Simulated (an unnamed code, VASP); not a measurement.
## H109C4NO49: VASP beside the unnamed code

One calculation is typed for both programs; each brings its own data sets. How far apart do they land? Of the first pair: The structure shown is the start of the unnamed-code relaxation below; VASP solves that cell, so the two are compared at the walk's first step.

Main program and level: unnamed code; plane waves, with VASP 6.6.1 beside it; PBE with D3(BJ).

## 1. Set-up

The cell holds 163 atoms: 4 C, 1 N, 109 H and 49 O. Its edges and angles: a = 11.657 Å, b = 11.657 Å, c = 11.657 Å, α = 90.0°, β = 90.0°, γ = 90.0°.

## 2. The unnamed code: relaxation, PBE with D3(BJ)

The unnamed code runs on its default PAW (the set named soft_2) files.

The two programs are compared at the cell with which this relaxation starts, whose forces are those of its first step.

Input file input.yaml:

```yaml
crystal:
  lattice:
    - [11.65719, 0.0, 0.0]
    - [0.0, 11.65719, 0.0]
    - [0.0, 0.0, 11.65719]
  atoms:
    - { symbol: C, position: [0.70119, 0.33831, 0.4443] }
    - { symbol: "N", position: [0.74002, 0.23006, 0.49621] }
    - { symbol: C, position: [0.69064, 0.14012, 0.42323] }
    - { symbol: C, position: [0.69181, 0.22712, 0.61883] }
    - { symbol: C, position: [0.86633, 0.22561, 0.49444] }
    - { symbol: H, position: [0.73383, 0.40918, 0.48667] }
    - { symbol: H, position: [0.60875, 0.3487, 0.44959] }
    - { symbol: H, position: [0.72862, 0.33778, 0.35513] }
    - { symbol: H, position: [0.69488, 0.15732, 0.32675] }
    - { symbol: H, position: [0.74399, 0.06462, 0.43154] }
    - { symbol: H, position: [0.60612, 0.12584, 0.45275] }
    - { symbol: H, position: [0.72085, 0.30559, 0.66458] }
    - { symbol: H, position: [0.59714, 0.22037, 0.61822] }
    - { symbol: H, position: [0.72484, 0.1481, 0.65652] }
    - { symbol: H, position: [0.89486, 0.13453, 0.51871] }
    - { symbol: H, position: [0.89298, 0.2484, 0.41237] }
    - { symbol: H, position: [0.88937, 0.29085, 0.55245] }
    - { symbol: O, position: [0.21067, 0.52755, 0.83094] }
    - { symbol: H, position: [0.14815, 0.53438, 0.88928] }
    - { symbol: H, position: [0.26748, 0.46864, 0.85667] }
    - { symbol: O, position: [0.93159, 0.03617, 0.18783] }
    - { symbol: H, position: [0.85455, 0.06806, 0.16766] }
    - { symbol: H, position: [0.98447, 0.10035, 0.20892] }
    - { symbol: O, position: [0.98318, 0.36204, 0.81448] }
    - { symbol: H, position: [0.98961, 0.2769, 0.82274] }
    - { symbol: H, position: [0.02184, 0.38674, 0.742] }
    - { symbol: O, position: [0.39172, 0.57371, 0.50067] }
    - { symbol: H, position: [0.34578, 0.50779, 0.47064] }
    - { symbol: H, position: [0.34463, 0.61806, 0.55702] }
    - { symbol: O, position: [0.88561, 0.76163, 0.87909] }
    - { symbol: H, position: [0.94221, 0.81275, 0.91836] }
    - { symbol: H, position: [0.85507, 0.70436, 0.93518] }
    - { symbol: O, position: [0.32908, 0.35873, 0.93844] }
    - { symbol: H, position: [0.29618, 0.30584, 0.99743] }
    - { symbol: H, position: [0.40879, 0.33376, 0.91893] }
    - { symbol: O, position: [0.05119, 0.49518, 0.9876] }
    - { symbol: H, position: [0.98656, 0.55158, 0.98802] }
    - { symbol: H, position: [0.02581, 0.42289, 0.94901] }
    - { symbol: O, position: [0.80744, 0.66778, 0.67184] }
    - { symbol: H, position: [0.72375, 0.66672, 0.69063] }
    - { symbol: H, position: [0.85176, 0.69464, 0.74021] }
    - { symbol: O, position: [0.35087, 0.02302, 0.34547] }
    - { symbol: H, position: [0.3482, 0.01443, 0.26016] }
    - { symbol: H, position: [0.27099, 0.0294, 0.37608] }
    - { symbol: O, position: [0.9273, 0.39268, 0.19988] }
[... 2 lines left out ...]
    - { symbol: O, position: [0.52293, 0.44607, 0.76046] }
[... 2 lines left out ...]
    - { symbol: O, position: [0.18102, 0.59006, 0.15789] }
[... 2 lines left out ...]
    - { symbol: O, position: [0.16906, 0.77126, 0.50053] }
[... 2 lines left out ...]
    - { symbol: O, position: [0.36204, 0.86535, 0.87047] }
[... 2 lines left out ...]
    - { symbol: O, position: [0.24589, 0.09075, 0.70997] }
[... 2 lines left out ...]
    - { symbol: O, position: [0.66688, 0.06893, 0.8595] }
[... 2 lines left out ...]
    - { symbol: O, position: [0.53417, 0.73827, 0.56694] }
[... 2 lines left out ...]
    - { symbol: O, position: [0.11012, 0.16071, 0.46166] }
[... 2 lines left out ...]
    - { symbol: O, position: [0.48939, 0.66887, 0.26514] }
[... 2 lines left out ...]
    - { symbol: O, position: [0.56521, 0.28291, 0.92415] }
[... 2 lines left out ...]
    - { symbol: O, position: [0.73968, 0.79882, 0.46921] }
[... 2 lines left out ...]
    - { symbol: O, position: [0.88826, 0.6236, 0.27394] }
[... 2 lines left out ...]
    - { symbol: O, position: [0.70892, 0.08743, 0.08974] }
[... 2 lines left out ...]
    - { symbol: O, position: [0.93344, 0.54728, 0.51299] }
[... 2 lines left out ...]
    - { symbol: O, position: [0.12831, 0.55726, 0.38653] }
[... 2 lines left out ...]
    - { symbol: O, position: [0.02094, 0.957, 0.58779] }
[... 2 lines left out ...]
    - { symbol: O, position: [0.10696, 0.43464, 0.64013] }
[... 2 lines left out ...]
    - { symbol: O, position: [0.06829, 0.21143, 0.23151] }
[... 2 lines left out ...]
    - { symbol: O, position: [0.78211, 0.83608, 0.24614] }
[... 2 lines left out ...]
    - { symbol: O, position: [0.38163, 0.00919, 0.0962] }
[... 35 lines left out ...]
    - { symbol: O, position: [0.28425, 0.6979, 0.68957] }
[... 2 lines left out ...]
    - { symbol: O, position: [0.82572, 0.34403, 0.98993] }
[... 2 lines left out ...]
    - { symbol: O, position: [0.54933, 0.87574, 0.18466] }
[... 2 lines left out ...]
    - { symbol: O, position: [0.34808, 0.30407, 0.66681] }
[... 1 line left out ...]
    - { symbol: H, position: [0.30189, 0.23216, 0.6742] }
    - { symbol: O, position: [0.22288, 0.7849, 0.05292] }
    - { symbol: H, position: [0.27447, 0.77119, 0.98577] }
    - { symbol: H, position: [0.20757, 0.71054, 0.09286] }
    - { symbol: O, position: [0.29414, 0.21952, 0.13284] }
    - { symbol: H, position: [0.3299, 0.25678, 0.20133] }
    - { symbol: H, position: [0.33501, 0.14608, 0.11565] }
    - { symbol: O, position: [0.02198, 0.91716, 0.00821] }
    - { symbol: H, position: [0.09535, 0.876, 0.02502] }
    - { symbol: H, position: [0.99162, 0.95212, 0.08042] }
    - { symbol: O, position: [0.26081, 0.37024, 0.4582] }
    - { symbol: H, position: [0.24409, 0.35422, 0.37975] }
kpoints:
  mp_grid: { grid: [1, 1, 1] }
hamiltonian:
  xc: pbe
  dispersion: d3bj
scf:
  occupations: { method: fixed }
output:
  forces: true
relax:
  f_tol: 0.05
  max_steps: 200
```

Started as:

```console
$ dft run input.yaml --threads 4 --pin off --max-ram 8192MiB --backend cpu --events-out ev --progress --plain --runs-dir out
```

Numbers of over 12 decimals in the logs are rounded to 6 here.

Log:

```text
Engine: dft, aarch64-unknown-linux-gnu
Pseudopotentials: kind: paw
Pseudopotential: C, paw, valence charge 4, recommended cutoff 420 eV (normal), C.paw
Pseudopotential: N, paw, valence charge 5, recommended cutoff 420 eV (normal), N.paw
Pseudopotential: H, paw, valence charge 1, recommended cutoff 420 eV (normal), H.paw
Pseudopotential: O, paw, valence charge 6, recommended cutoff 420 eV (normal), O.paw
Functional definition: PBE
  parameter kappa = 0.804
  parameter beta = 0.066725
  exchange = pbe_x(kappa = kappa, mu = beta*pi^2/3)
  correlation = pbe_c(beta = beta)
Crystal: 163 atoms, lattice volume = 1584.096 Å³
Basis set: ecut = 420 eV, 31103 PW (Γ), exchange–correlation on 160×160×160 points (8 copies of the dense FFT grid, shifted against one another)
Bands: 375, of which v1, the nominal top of the filled ones, is band 212 counted from 1 (211 counted from 0)
Symmetry: 1 space group operations
Space group: P1 (ITA 1), of the structure as read, at distance tolerance 1.2e-4 Å
k-points: 1
Non-local potential: C, projectors of the file, l = 0: 2, l = 1: 2, l = 2: 1
Non-local potential: N, projectors of the file, l = 0: 2, l = 1: 2, l = 2: 1
Non-local potential: H, projectors of the file, l = 0: 2, l = 1: 1
Non-local potential: O, projectors of the file, l = 0: 2, l = 1: 2, l = 2: 1
PAW form: soft (Blöchl's): semilocal exchange-correlation on the pseudo side does not see the compensation charge
PAW one-centre angular grid: C, 110 points (default); XC on 64 Gauss nodes
PAW one-centre angular grid: N, 110 points (default); XC on 64 Gauss nodes
PAW one-centre angular grid: H, 110 points (default); XC on 64 Gauss nodes
PAW one-centre angular grid: O, 110 points (default); XC on 64 Gauss nodes
Initial density: superposition of atomic densities (neutral atoms: chi_scale 0, normalization atom), corrected by the library's trained network
Initial wavefunctions: pseudopotential atomic-orbital guess
Functional: x = pbe(κ = 0.804, μ = 0.219515), c = pbe(β = 0.066725)
SCF iter   1: F=—  HF=-30950.429656 eV  |F-HF|=—  |Δ(HF+E_count)|=         —  Δρ=3.35e-3  dr2=2.13e-1  ethr=1.77e-3  ⟨swp⟩=5.0  Hψ=1186  notcnv=0  defer=160
preconditioner: auto → Resta (q_TF=auto, 2.190 Å⁻¹)  ε∞=2.2  [insulator: Δε(μ)=4.296 eV  Ē_g=17.857 eV  n_scr=256 (ndim 8)  ℏωp=19.2 eV  f_vac=0.271  ε∞_Penn≈2.2]
SCF iter   2: F=—  HF=-30950.330924 eV  |F-HF|=—  |Δ(HF+E_count)|=   9.87e-2  Δρ=1.45e-3  dr2=4.27e-2  ethr=5.02e-5  ⟨swp⟩=2.0  Hψ=597  notcnv=0  defer=161
SCF iter   3: F=—  HF=-30950.300464 eV  |F-HF|=—  |Δ(HF+E_count)|=   3.05e-2  Δρ=6.57e-4  dr2=1.08e-2  ethr=1.01e-5  ⟨swp⟩=3.0  Hψ=434  notcnv=0  defer=61
automatic band count: iteration 3 solves 275 bands in place of 375: the levels show a gap, and the empty bands left out lie too high to hold charge; the band table lists the bands solved (type scf.n_extra_bands for more)
SCF iter   4: F=—  HF=-30950.297150 eV  |F-HF|=—  |Δ(HF+E_count)|=   3.31e-3  Δρ=2.35e-4  dr2=1.04e-3  ethr=2.54e-6  ⟨swp⟩=3.0  Hψ=434  notcnv=0  defer=61
SCF iter   5: F=—  HF=-30950.297046 eV  |F-HF|=—  |Δ(HF+E_count)|=   1.03e-4  Δρ=1.24e-4  dr2=2.13e-4  ethr=2.45e-7  ⟨swp⟩=3.0  Hψ=451  notcnv=0  defer=61
SCF iter   6: F=-30950.296997 eV  HF=-30950.297013 eV  |F-HF|=1.59e-5  |Δ(HF+E_count)|=   3.34e-5  Δρ=4.76e-5  dr2=3.03e-5  ethr=1.47e-8  ⟨swp⟩=3.0  Hψ=1023  notcnv=0
SCF 1 converged in 6 iterations: F = -30950.296997 eV  dr2 = 3.03e-5
  greatest PAW one-centre occupation: 0.864 electrons in one spin orbital (limit 2), on the O atom at site 101 (counted from 0), in its partial waves of l = 0
relax step   1: F+E_penalty+E_count = -30950.29699688 eV  Δ(F+E_penalty+E_count) = +0.000e0 eV  max|allowed force component| = 2.294e0 eV/Å  Δτ_max = 0.0000 Å  (6 SCF iters, dr2 threshold 6.25e-5 eV, accepted)
Initial density: handed on by an earlier stage of this run
Initial wavefunctions: those handed on with the density
iter 1 solved again at ethr=5.31e-4 eV; its pass at ethr=3.10e-3 eV (dr2=2.25e0 eV) is discarded
SCF iter   1: F=—  HF=-30954.406469 eV  |F-HF|=—  |Δ(HF+E_count)|=         —  Δρ=2.03e-2  dr2=2.27e0  ethr=5.31e-4  ⟨swp⟩=1.0  Hψ=1075  notcnv=0  defer=56
automatic band count: iteration 1 solves 275 bands in place of 375: the levels show a gap, and the empty bands left out lie too high to hold charge; the band table lists the bands solved (type scf.n_extra_bands for more)
preconditioner: auto → Resta (q_TF=auto, 2.190 Å⁻¹)  ε∞=2.5  [insulator: Δε(μ)=4.386 eV  Ē_g=15.543 eV  n_scr=256 (ndim 8)  ℏωp=19.2 eV  f_vac=0.277  ε∞_Penn≈2.5]
SCF iter   2: F=—  HF=-30954.226600 eV  |F-HF|=—  |Δ(HF+E_count)|=   1.80e-1  Δρ=1.01e-2  dr2=5.34e-1  ethr=5.31e-4  ⟨swp⟩=2.0  Hψ=382  notcnv=0  defer=61
SCF iter   3: F=—  HF=-30954.264535 eV  |F-HF|=—  |Δ(HF+E_count)|=   3.79e-2  Δρ=2.33e-3  dr2=6.56e-2  ethr=1.26e-4  ⟨swp⟩=3.0  Hψ=386  notcnv=0  defer=61
[...]
- { symbol: O, position: [0.360155, 0.808339, 0.854015] }
    - { symbol: H, position: [0.388314, 0.885125, 0.827315] }
    - { symbol: H, position: [0.428184, 0.769080, 0.888788] }
    - { symbol: O, position: [0.244387, 0.139691, 0.746513] }
    - { symbol: H, position: [0.185439, 0.151160, 0.806574] }
    - { symbol: H, position: [0.198444, 0.096660, 0.687993] }
    - { symbol: O, position: [0.620561, 0.083506, 0.885944] }
    - { symbol: H, position: [0.686825, 0.064989, 0.838963] }
    - { symbol: H, position: [0.550759, 0.053999, 0.843571] }
    - { symbol: O, position: [0.544859, 0.733578, 0.548429] }
    - { symbol: H, position: [0.571009, 0.700882, 0.623459] }
    - { symbol: H, position: [0.490194, 0.677455, 0.518459] }
    - { symbol: O, position: [0.155909, 0.162029, 0.419034] }
    - { symbol: H, position: [0.187597, 0.240961, 0.434973] }
    - { symbol: H, position: [0.111667, 0.168935, 0.346211] }
    - { symbol: O, position: [0.482342, 0.625813, 0.276758] }
    - { symbol: H, position: [0.442299, 0.587076, 0.211804] }
    - { symbol: H, position: [0.434198, 0.615819, 0.345177] }
    - { symbol: O, position: [0.570159, 0.304255, 0.944109] }
    - { symbol: H, position: [0.590688, 0.225085, 0.919226] }
    - { symbol: H, position: [0.569009, 0.301399, 0.030968] }
    - { symbol: O, position: [0.751414, 0.808128, 0.453439] }
    - { symbol: H, position: [0.673672, 0.781464, 0.474093] }
    - { symbol: H, position: [0.798360, 0.777876, 0.517104] }
    - { symbol: O, position: [0.884902, 0.555775, 0.296426] }
    - { symbol: H, position: [0.881420, 0.636895, 0.273231] }
    - { symbol: H, position: [0.912737, 0.554457, 0.377204] }
    - { symbol: O, position: [0.689767, 0.081008, 0.120491] }
    - { symbol: H, position: [0.659209, 0.156596, 0.143210] }
    - { symbol: H, position: [0.662808, 0.069889, 0.041406] }
    - { symbol: O, position: [0.976250, 0.560583, 0.508829] }
    - { symbol: H, position: [1.015606, 0.502547, 0.558436] }
    - { symbol: H, position: [0.933534, 0.611613, 0.562578] }
    - { symbol: O, position: [0.145867, 0.659461, 0.375097] }
    - { symbol: H, position: [0.220080, 0.636109, 0.409770] }
    - { symbol: H, position: [0.085688, 0.621495, 0.422254] }
    - { symbol: O, position: [0.096461, 1.033731, 0.601096] }
[...]
- { symbol: O, position: [0.091190, 0.404760, 0.635906] }
[...]
- { symbol: O, position: [0.049852, 0.175010, 0.211743] }
[...]
- { symbol: O, position: [0.810077, 0.782197, 0.233338] }
[...]
- { symbol: O, position: [0.384093, -0.024207, 0.161720] }
[...]
- { symbol: O, position: [0.043982, 0.138104, 0.877936] }
[...]
- { symbol: O, position: [0.669076, 0.493708, 0.230525] }
[...]
- { symbol: O, position: [0.632353, 0.635111, 0.739529] }
[...]
- { symbol: O, position: [0.434548, 0.011655, 0.776055] }
[...]
- { symbol: O, position: [0.383740, 0.550887, 0.082322] }
[...]
- { symbol: O, position: [0.899244, 1.029357, 0.727450] }
[...]
- { symbol: O, position: [0.391035, 0.271859, 0.302655] }
[...]
- { symbol: O, position: [0.279713, 0.675759, 0.681617] }
[...]
- { symbol: O, position: [0.783871, 0.418244, 0.980829] }
[...]
- { symbol: O, position: [0.572697, 0.811556, 0.156724] }
[...]
- { symbol: O, position: [0.385211, 0.303445, 0.637240] }
[...]
- { symbol: H, position: [0.333439, 0.252627, 0.681070] }
    - { symbol: O, position: [0.234814, 0.840746, 0.047769] }
    - { symbol: H, position: [0.276130, 0.824804, 0.974071] }
    - { symbol: H, position: [0.214266, 0.765384, 0.082592] }
    - { symbol: O, position: [0.273166, 0.192543, 0.116023] }
    - { symbol: H, position: [0.310072, 0.229096, 0.184445] }
    - { symbol: H, position: [0.313120, 0.118002, 0.112292] }
    - { symbol: O, position: [0.034587, 0.938179, -0.00912307] }
    - { symbol: H, position: [0.108026, 0.902454, 0.017138] }
    - { symbol: H, position: [0.984588, 0.951098, 0.059063] }
    - { symbol: O, position: [0.248515, 0.373230, 0.453115] }
    - { symbol: H, position: [0.197309, 0.417997, 0.404978] }
```

Wall time 4 min (4 threads of Arm Neoverse V1, shared host); peak memory 1.7 GiB.

In the SCF lines HF is the Harris–Foulkes energy and dr2 the Hartree energy of the density residual, in eV; the loop may stop once dr2 is under the threshold and the program's other checks hold. Hψ counts applications of the Hamiltonian.

## 3. VASP: single point, PBE with D3(BJ), start cell, pair 1

The same cell, functional and mesh now go to VASP, with its own data sets.

Lines of VASP's logs that name or quote its potential files are left out.

Input file INCAR:

```
SYSTEM = H109C4NO49
PREC = Accurate
ENCUT = 520
EDIFF = 1E-06
NELM = 120
ISMEAR = 0
SIGMA = 0.01
LREAL = Auto
ALGO = Normal
GGA = PE
IVDW = 12
NBANDS = 326
LORBIT = 11
LWAVE = .FALSE.
LCHARG = .FALSE.
ISIF = 2
LASPH = .TRUE.
GGA_COMPAT = .FALSE.
EFERMI = MIDGAP
```

Input file POSCAR:

```
H109C4NO49
1.0
   11.6571900000      0.0000000000      0.0000000000
    0.0000000000     11.6571900000      0.0000000000
    0.0000000000      0.0000000000     11.6571900000
C N H O
4 1 109 49
Direct
    0.7011895663      0.3383062299      0.4443008993
    0.6906381384      0.1401195314      0.4232323570
    0.6918133787      0.2271216305      0.6188283797
    0.8663322808      0.2256118327      0.4944416279
    0.7400239680      0.2300640206      0.4962087776
    0.7338303656      0.4091809433      0.4866696005
    0.6087487636      0.3487032467      0.4495937700
    0.7286232789      0.3377829477      0.3551284658
    0.6948758663      0.1573192167      0.3267511296
    0.7439871873      0.0646210622      0.4315362450
    0.6061237743      0.1258365009      0.4527506200
    0.7208512515      0.3055882249      0.6645769692
    0.5971421929      0.2203704323      0.6182193136
    0.7248402059      0.1480974403      0.6565218548
    0.8948640281      0.1345264167      0.5187099121
    0.8929767809      0.2483960543      0.4123721068
    0.8893738542      0.2908505395      0.5524487462
    0.1481489107      0.5343826428      0.8892794919
    0.2674829869      0.4686378107      0.8566730061
    0.8545541421      0.0680609993      0.1676561847
    0.9844739598      0.1003500844      0.2089182728
    0.9896124195      0.2769020664      0.8227368688
    0.0218405979      0.3867398575      0.7419969993
    0.3457780134      0.5077896131      0.4706365771
    0.3446285082      0.6180563240      0.5570210317
    0.9422081994      0.8127516151      0.9183602566
    0.8550688459      0.7043635730      0.9351824925
    0.2961777238      0.3058369985      0.9974273388
    0.4087863370      0.3337596796      0.9189264308
    0.9865585102      0.5515823282      0.9880168377
[... 127 atom lines left out ...]
    0.5493262098      0.8757427819      0.1846585669
    0.3480770237      0.3040698487      0.6668073524
    0.2228839026      0.7848975611      0.0529201291
    0.2941360654      0.2195211711      0.1328364726
    0.0219778523      0.9171592811      0.0082095256
    0.2608089943      0.3702436007      0.4581979019
```

Input file KPOINTS:

```
Automatic mesh
0
Gamma
1 1 1
0 0 0
```

The projector-augmented-wave data sets are C, N, H and O (PBE family, release 64).

Started as:

```console
$ export OMP_NUM_THREADS=3
$ mpirun -np 1 vasp_gam
```

Log:

```text
[banner, memory and clock lines left out]
running    1 mpi-ranks, on    1 nodes
[...]
Offloading initialized ...    1 GPUs detected
[...]
LDA part: xc-table for (Slater+PW92), standard interpolation
 POSCAR, INCAR and KPOINTS ok, starting setup
[...]
entering main loop
       N       E                     dE             d eps       ncg     rms          rms(c)
DAV:   1     0.326264211572E+04    0.32626E+04   -0.23123E+05   684   0.121E+03
DAV:   2    -0.523575135474E+03   -0.37862E+04   -0.36138E+04   794   0.302E+02
DAV:   3    -0.871527906340E+03   -0.34795E+03   -0.34521E+03   808   0.944E+01
DAV:   4    -0.877461410611E+03   -0.59335E+01   -0.59146E+01   816   0.136E+01
[...]
DAV:  18    -0.801240397767E+03    0.30334E-05   -0.24006E-05   752   0.106E-02    0.568E-03
DAV:  19    -0.801240396272E+03    0.14955E-05   -0.15061E-06   616   0.515E-03    0.285E-03
DAV:  20    -0.801240395802E+03    0.47005E-06   -0.16746E-06   584   0.380E-03
   1 F= -.80704721E+03 E0= -.80704721E+03  d E =0.000000E+00
```

Hardware: 1 × NVIDIA H100 80GB HBM3 (shared with other runs) with 1 MPI rank × 3 threads of AMD EPYC 7R13 (Zen 3), shared host.

From OUTCAR (step 3):

```text
  FREE ENERGIE OF THE ION-ELECTRON SYSTEM (eV)
  ---------------------------------------------------
  free  energy   TOTEN  =      -807.0472149717 eV

  energy  without entropy=     -807.0472149717  energy(sigma->0) =     -807.04721497
```

The run ends at a pressure of -2.01 GPa, with forces up to 2.8 eV/Å.

(Part 1 of 2 ends here.)

[Lines on the potential files, build, host, timing and source positions are cut from VASP's logs without a mark.]

[Logs are printed without paths, hosts, clocks, repeated set-up lines and the standing remarks that a program may print on its own settings, such as how far it seeks lower states.]

[Hosts, paths, dates, database ids (printed as entryN), source tags and the programs' standing remarks are cut or masked in the printed files.]

[VASP runs that did not converge can be left out without a line of their own.]
